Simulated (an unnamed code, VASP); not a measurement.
# Cross-check of AlGaAs2 (GaAs/AlAs (001) superlattice, 2 and 2 atomic planes, on GaAs) between VASP and the unnamed code

One calculation is typed for both programs; each brings its own data sets. How far apart do they land? Of the first pair: The structure shown is the start of the unnamed-code relaxation below; VASP solves that cell, so the two are compared at the walk's first step.

Main program and level: unnamed code; plane waves, with VASP 6.6.1 beside it; PBE.

## (1) The structure

The cell holds 16 atoms: 4 Ga, 8 As and 4 Al. Its edges and angles: a = 8.118 Å, b = 8.118 Å, c = 5.740 Å, α = 90.0°, β = 90.0°, γ = 90.0°. It derives from GaAs. Diamond or zinc-blende (001) planes, four atoms a plane, in-plane lattice constant that of GaAs (5.74 A); 2 planes of GaAs and 2 of AlAs, plane spacings from the elastic response (2 C12/C11 taken as 0.9); (so at first; earlier steps may have moved the atoms), displaced by a Gaussian of 0.015 A. Lattice constants are starting values near those of PBE. The structure's axis is c.

## (2) the unnamed code: relaxation, PBE

The unnamed code runs on its default PAW (the set named soft_2) files.

The two programs are compared at the cell with which this relaxation starts, whose forces are those of its first step.

The input, input.yaml:

```yaml
crystal:
  lattice:
    - [8.11759, 0.0, 0.0]
    - [0.0, 8.11759, 0.0]
    - [0.0, 0.0, 5.74]
  atoms:
    - { symbol: Ga, position: [0.99923, 0.9999, 0.99442] }
    - { symbol: As, position: [0.25303, 0.99669, 0.24863] }
    - { symbol: Al, position: [0.25093, 0.2477, 0.49806] }
    - { symbol: As, position: [0.49832, 0.25102, 0.75599] }
    - { symbol: Al, position: [0.25008, 0.74793, 0.50224] }
    - { symbol: As, position: [0.4989, 0.74996, 0.75307] }
    - { symbol: Ga, position: [0.49862, 2.0e-05, 0.99771] }
    - { symbol: As, position: [0.74971, 0.00047, 0.24824] }
    - { symbol: Ga, position: [0.49937, 0.49956, 0.99833] }
    - { symbol: As, position: [0.74781, 0.49737, 0.25043] }
    - { symbol: Al, position: [0.7495, 0.75412, 0.49446] }
    - { symbol: As, position: [0.00021, 0.75068, 0.75355] }
    - { symbol: Al, position: [0.75093, 0.24844, 0.50083] }
    - { symbol: As, position: [0.001, 0.24942, 0.75201] }
    - { symbol: Ga, position: [0.99655, 0.5032, 0.00384] }
    - { symbol: As, position: [0.24938, 0.50113, 0.25095] }
kpoints:
  mp_grid: { grid: [2, 2, 3] }
hamiltonian:
  xc: pbe
scf:
  occupations: { method: fermi_dirac, width: 0.025 }
output:
  forces: true
relax:
  f_tol: 0.04
  max_steps: 150
  cell: { fix: [a, b, alpha, beta, gamma] }
```

Started as:

```bash
$ dft run input.yaml --threads 4 --pin off --max-ram 8192MiB --backend cpu --events-out ev --progress --plain --runs-dir out
```

Numbers of over 12 decimals in the logs are rounded to 6 here.

The program printed:

```text
Engine: dft, x86_64-unknown-linux-gnu
Pseudopotentials: kind: paw
Pseudopotential: Ga, paw, valence charge 13, recommended cutoff 420 eV (normal), Ga.paw
Pseudopotential: As, paw, valence charge 15, recommended cutoff 420 eV (normal), As.paw
Pseudopotential: Al, paw, valence charge 3, recommended cutoff 420 eV (normal), Al.paw
Functional definition: PBE
  parameter kappa = 0.804
  parameter beta = 0.066725
  exchange = pbe_x(kappa = kappa, mu = beta*pi^2/3)
  correlation = pbe_c(beta = beta)
Crystal: 16 atoms, lattice volume = 378.239 Å³
Basis set: ecut = 420 eV, 7419 PW (Γ), exchange–correlation on 120×120×80 points (8 copies of the dense FFT grid, shifted against one another)
Bands: 111, of which v1, the nominal top of the filled ones, is band 92 counted from 1 (91 counted from 0)
Symmetry: 1 space group operations
Space group: P1 (ITA 1), of the structure as read, at distance tolerance 7.2e-5 Å
k-points: 8 of 12 (time reversal used)
Non-local potential: Ga, projectors of the file, l = 0: 2, l = 1: 2, l = 2: 3, l = 3: 1
Non-local potential: As, projectors of the file, l = 0: 2, l = 1: 2, l = 2: 3, l = 3: 1
Non-local potential: Al, projectors of the file, l = 0: 2, l = 1: 2, l = 2: 1
PAW form: soft (Blöchl's): semilocal exchange-correlation on the pseudo side does not see the compensation charge
PAW one-centre angular grid: Ga, 590 points (default); XC on 64 Gauss nodes
PAW one-centre angular grid: As, 590 points (default); XC on 64 Gauss nodes
PAW one-centre angular grid: Al, 110 points (default); XC on 64 Gauss nodes
Initial density: superposition of atomic densities (neutral atoms: chi_scale 0, normalization atom), corrected by the library's trained network
Initial wavefunctions: pseudopotential atomic-orbital guess
Functional: x = pbe(κ = 0.804, μ = 0.219515), c = pbe(β = 0.066725)
SCF iter   1: F=—  HF=-56137.404201 eV  |F-HF|=—  |Δ(HF+E_count)|=         —  Δρ=1.55e-3  dr2=1.46e-2  ethr=1.77e-3  ⟨swp⟩=5.9  Hψ=3218  notcnv=0  defer=19
preconditioner: auto → Resta (q_TF=auto, 2.420 Å⁻¹)  ε∞=3.5  [insulator: Δε(μ)=0.788 eV  Ē_g=12.311 eV  σ=0.025 eV  W_gap=1.00  n_scr=80 (ndim 8)  ℏωp=19.5 eV  f_vac=0.046  D(μ)=0.00/eV (n_scr^D=0)  ε∞_Penn≈3.5]
SCF iter   2: F=—  HF=-56137.396909 eV  |F-HF|=—  |Δ(HF+E_count)|=   7.29e-3  Δρ=8.23e-4  dr2=4.08e-3  ethr=7.95e-6  ⟨swp⟩=2.1  Hψ=1516  notcnv=0  defer=65
SCF iter   3: F=—  HF=-56137.397037 eV  |F-HF|=—  |Δ(HF+E_count)|=   1.28e-4  Δρ=5.15e-4  dr2=7.50e-4  ethr=2.22e-6  ⟨swp⟩=2.0  Hψ=1229  notcnv=0  defer=65
SCF iter   4: F=—  HF=-56137.396405 eV  |F-HF|=—  |Δ(HF+E_count)|=   6.32e-4  Δρ=1.58e-4  dr2=1.28e-4  ethr=4.08e-7  ⟨swp⟩=2.1  Hψ=1286  notcnv=0  defer=65
SCF iter   5: F=—  HF=-56137.396463 eV  |F-HF|=—  |Δ(HF+E_count)|=   5.79e-5  Δρ=5.71e-5  dr2=1.30e-5  ethr=6.98e-8  ⟨swp⟩=2.0  Hψ=1526  notcnv=0  defer=65
SCF iter   6: F=—  HF=-56137.396505 eV  |F-HF|=—  |Δ(HF+E_count)|=   4.19e-5  Δρ=2.93e-5  dr2=3.37e-6  ethr=7.08e-9  ⟨swp⟩=2.0  Hψ=1526  notcnv=0  defer=65
SCF iter   7: F=—  HF=-56137.396507 eV  |F-HF|=—  |Δ(HF+E_count)|=   2.33e-6  Δρ=7.52e-6  dr2=2.02e-7  ethr=1.83e-9  ⟨swp⟩=2.0  Hψ=1206  notcnv=0  defer=65
SCF iter   8: F=-56137.396508 eV  HF=-56137.396508 eV  |F-HF|=1.43e-8  |Δ(HF+E_count)|=   5.44e-7  Δρ=1.42e-6  dr2=9.48e-9  ethr=5.43e-11  ⟨swp⟩=4.0  Hψ=2647  notcnv=0
SCF 1 converged in 8 iterations: F = -56137.396508 eV  dr2 = 9.48e-9
  greatest PAW one-centre occupation: 0.999 electrons in one spin orbital (limit 2), on the As atom at site 7 (counted from 0), in its partial waves of l = 2
relax step   1: F+E_penalty+E_count = -56137.39650775 eV  Δ(F+E_penalty+E_count) = +0.000e0 eV  max|allowed force component| = 5.321e-1 eV/Å  Δτ_max = 0.0000 Å  P = -0.017 GPa  Ω = 378.239 Å³  fix = [a, b, alpha, beta, gamma]  reactions: a -0.061, b +0.671 GPa; alpha +0.081, beta +0.066, gamma -0.007 GPa/rad  (8 SCF iters, dr2 threshold 1.00e-7 eV, accepted)
[...]
relax step   2: F+E_penalty+E_count = -56137.46672005 eV  Δ(F+E_penalty+E_count) = -7.021e-2 eV  max|allowed force component| = 8.810e-2 eV/Å  Δτ_max = 0.0520 Å  P = +0.493 GPa  Ω = 375.136 Å³  energy of the carried Pulay correction = +6.051e-4 eV  fix = [a, b, alpha, beta, gamma]  reactions: a +0.629, b +0.745 GPa; alpha +0.003, beta +0.017, gamma -0.000 GPa/rad  (6 SCF iters, dr2 threshold 1.60e-6 eV, accepted)
[...]
relax step   3: F+E_penalty+E_count = -56137.46945585 eV  Δ(F+E_penalty+E_count) = -2.736e-3 eV  max|allowed force component| = 3.385e-3 eV/Å  Δτ_max = 0.0143 Å  P = +0.419 GPa  Ω = 375.540 Å³  energy of the carried Pulay correction = +5.261e-4 eV  fix = [a, b, alpha, beta, gamma]  reactions: a +0.627, b +0.628 GPa; alpha +0.000, beta +0.000, gamma +0.000 GPa/rad  (5 SCF iters, dr2 threshold 4.85e-7 eV, accepted)
[...]
relax step   4: F+E_penalty+E_count = -56137.46901197 eV  Δ(F+E_penalty+E_count) = +4.439e-4 eV  max|allowed force component| = 3.390e-3 eV/Å  Δτ_max = 0.0000 Å  P = +0.418 GPa  Ω = 375.540 Å³  fix = [a, b, alpha, beta, gamma]  reactions: a +0.626, b +0.627 GPa; alpha +0.000, beta +0.000, gamma +0.000 GPa/rad  stress off target by 9.40e-4 GPa on what of the cell is left free  SCF on the basis re-selected at this cell (its energy is not comparable with the rows above)  (6 SCF iters)
basis re-selected at this cell: Δ(F+E_penalty+E_count) = +4.439e-4 eV, ΔP = -0.001 GPa vs the last step (what re-selecting the basis moved, of the pressure what is left beyond the Pulay correction that the steps carried, after the strain that the cell walked since its last selection, with what the two solves' SCF thresholds leave and, on support functions, any second-order correction that the steps lacked; it is no m [...]
SCF converged after 6 iterations
Free energy (F): -56137.469012 eV
Harris-Foulkes:  -56137.469012 eV  (|F-HF|=4.37e-11)
Internal energy: -56137.469012 eV  (E = F + TS)
E sigma→0 (E₀):  -56137.469012 eV
Fermi energy:    7.292195 eV
--- Per-component energies (eV) ---
  E_band       = -2409.887062
  E_kinetic    = 1378.011776
  E_local      = -25533.854334  (includes V_loc(G=0)·N_el)
  E_nonlocal   = -3621.784774
  E_hartree    = 13079.282924
  E_xc         = -1066.071579
  E_vxc        = -978.209988  (∫ρ·V_xc dr)
  E_paw        = -24511.915795  (= ΣΔE_a)
  E_vpaw       = 187.384813  (= ΣTr[D̂ρ^β])
  E_aug_tail   = -0.000391  (compensation charges beyond the density's cutoff)
  E_ewald      = -15861.136840
  E_smearing   = -0.000000  (= −TS)
  E_closure    = -0.000000  (closes the sum)
  Σ components = -56137.469012   (vs F -56137.469012, Δ=0.00e0)
--- Forces (eV/Å), atoms counted from 1 ---
  atom   1  Ga     0.00171171     0.00119398     0.00124603
  atom   2  As     0.00039237     0.00040927    -0.00088123
  atom   3  Al     0.00074449    -0.00023990     0.00085195
  atom   4  As    -0.00137577    -0.00117214     0.00150931
  atom   5  Al     0.00132593     0.00047546    -0.00030750
  atom   6  As    -0.00057738    -0.00030476    -0.00008931
  atom   7  Ga    -0.00075309    -0.00068650    -0.00325064
  atom   8  As     0.00030569     0.00119085    -0.00007778
  atom   9  Ga     0.00042261    -0.00079243     0.00065382
  atom  10  As     0.00157609     0.00094251    -0.00339043
  atom  11  Al    -0.00149448    -0.00114633     0.00282901
  atom  12  As    -0.00182813     0.00147578     0.00004640
  atom  13  Al    -0.00092491     0.00120697     0.00088154
  atom  14  As    -0.00092181    -0.00073527     0.00099688
  atom  15  Ga     0.00127015    -0.00170965    -0.00079782
  atom  16  As     0.00012733    -0.00010826    -0.00022108
  max |Σ_I F_I| component: 8.37e-7 eV/Å
--- Stress (GPa, compression-positive) ---
        0.625969      -0.000001      -0.000479
       -0.000001       0.627487      -0.000405
       -0.000479      -0.000405      -0.000940
  P = ⅓ Tr σ = 0.4175 GPa (4.175 kbar)
--- Relaxed structure (3 steps of the walk, 3 accepted, 1 SCFs on fresh bases) ---
  F+E_penalty+E_count = -56137.46901197 eV   max|allowed force component| = 3.390e-3 eV/Å   (the final SCF, on the basis selected at the relaxed cell)
  cell:  # Å, volume = 375.5395 Å³
    - [8.11759, 0.0, 0]
    - [0.0, 8.11759, 0]
    - [0, 0, 5.699037]
  atoms:
    - { symbol: Ga, position: [0.999577, 0.999815, 1.000018] }
    - { symbol: As, position: [0.249519, 0.999828, 0.252147] }
    - { symbol: Al, position: [0.249620, 0.249866, 0.500130] }
    - { symbol: As, position: [0.499642, 0.249870, 0.748194] }
    - { symbol: Al, position: [0.249641, 0.749815, 0.500203] }
    - { symbol: As, position: [0.499660, 0.749955, 0.748250] }
    - { symbol: Ga, position: [0.499556, -7.099719945237604e-5, 1.000318] }
    - { symbol: As, position: [0.749628, -0.000187365, 0.252049] }
    - { symbol: Ga, position: [0.499566, 0.499911, 1.000063] }
    - { symbol: As, position: [0.749481, 0.499793, 0.252225] }
    - { symbol: Al, position: [0.749654, 0.749855, 0.500116] }
    - { symbol: As, position: [-0.000360655, 0.749774, 0.748219] }
    - { symbol: Al, position: [0.749671, 0.249757, 0.500190] }
    - { symbol: As, position: [-0.0003479, 0.249899, 0.748253] }
    - { symbol: Ga, position: [0.999479, 0.499871, 0.000322655] }
    - { symbol: As, position: [0.249583, 0.499859, 0.252063] }
```

Wall time 14 s (4 threads of AMD EPYC 9R14 (Zen 4), shared host); peak memory 1.2 GiB.

(Part 1 of 2 ends here.)

[Lines on the potential files, build, host, timing and source positions are cut from VASP's logs without a mark.]

[Logs are printed without paths, hosts, clocks, repeated set-up lines and the standing remarks that a program may print on its own settings, such as how far it seeks lower states.]

[Hosts, paths, dates, database ids (printed as entryN), source tags and the programs' standing remarks are cut or masked in the printed files.]

[VASP runs that did not converge can be left out without a line of their own.]
